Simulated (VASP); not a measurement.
The system is NbSiN3.

```
Nb Si N
1.0
     3.18273    0.00000    0.00000
    -1.59136    2.75632    0.00000
     0.00000    0.00000   11.53381
Nb Si N
2 2 6
Direct
  0.66667 0.33333 0.75000
  0.33333 0.66667 0.25000
  0.00000 0.00000 0.50000
  0.00000 0.00000 0.00000
  0.33333 0.66667 0.41256
  0.66667 0.33333 0.91256
  0.66667 0.33333 0.58744
  0.33333 0.66667 0.08744
  0.00000 0.00000 0.25000
  0.00000 0.00000 0.75000
```

The cell was built by a generator and needn't be a form met in nature.

* Program: VASP 6.6.1
* Task: relaxation of cell and atoms
* Functional: PBE
* Potentials or basis: VASP PAW PBE potentials, release 64 (Nb_sv, Si, N)
* Cutoff: 520 eV
* k mesh: 5 × 5 × 2
* Occupations: gaussian, width 0.15 eV
* Spin: no spin polarisation

At the start: pressure 39.2 GPa; volume 10.12 Å³/atom.

How do energy, volume and symmetry change on relaxing?

Over 11 steps the energy falls by 336.8 meV/atom and the volume is 11.18 Å³/atom (+10.5 %); space group P6_3/mmc (No. 194, to 0.05 Å).

Step by step:
```
step  energy change (eV)  largest force (eV/Å)  pressure (GPa)  volume (Å³)
   1              0.0000                7.3321           39.19       101.18
   2              1.5930                1.6665          -23.71       140.66
   3             -3.1971                0.7333           -4.32       114.78
   4             -3.3044                0.4100           -1.64       113.09
   5             -3.3455                0.0940            2.44       111.00
   6             -3.3467                0.0256            2.16       111.25
   7             -3.3464                0.0286            1.75       111.45
   8             -3.3521                0.0153           -2.99       113.52
   9             -3.3665                0.0022           -0.98       112.56
  10             -3.3665                0.0020           -0.93       112.54
  11             -3.3683                0.0530            0.37       111.82
```

Final structure:
```cif
data_structure
_symmetry_space_group_name_H-M 'P 1'
_symmetry_Int_Tables_number 1
_cell_length_a 3.2519
_cell_length_b 3.2519
_cell_length_c 12.2096
_cell_angle_alpha 90.000
_cell_angle_beta 90.000
_cell_angle_gamma 120.000
_cell_volume 111.82
loop_
_atom_site_label
_atom_site_type_symbol
_atom_site_fract_x
_atom_site_fract_y
_atom_site_fract_z
_atom_site_occupancy
Nb1 Nb 0.66667 0.33333 0.75000 1
Nb2 Nb 0.33333 0.66667 0.25000 1
Si1 Si 0.00000 0.00000 0.50000 1
Si2 Si 0.00000 0.00000 0.00000 1
N1 N 0.33333 0.66667 0.42518 1
N2 N 0.66667 0.33333 0.92518 1
N3 N 0.66667 0.33333 0.57482 1
N4 N 0.33333 0.66667 0.07482 1
N5 N 0.00000 0.00000 0.25000 1
N6 N 0.00000 0.00000 0.75000 1
```

Caveat: the k mesh is coarse (spacing up to 0.46 Å⁻¹), so the values aren't converged; the relaxation stopped at a loose force limit of 0.08 eV/Å, so its end isn't a converged minimum.

Time and hardware: the PBE cell relaxation behind this (10 atoms in its input) took 2 min on one MPI rank of Intel Xeon 6975P-C (Granite Rapids). Launch command: `mpirun -np 1 vasp_std > vasp.out`. The host was shared with other jobs.
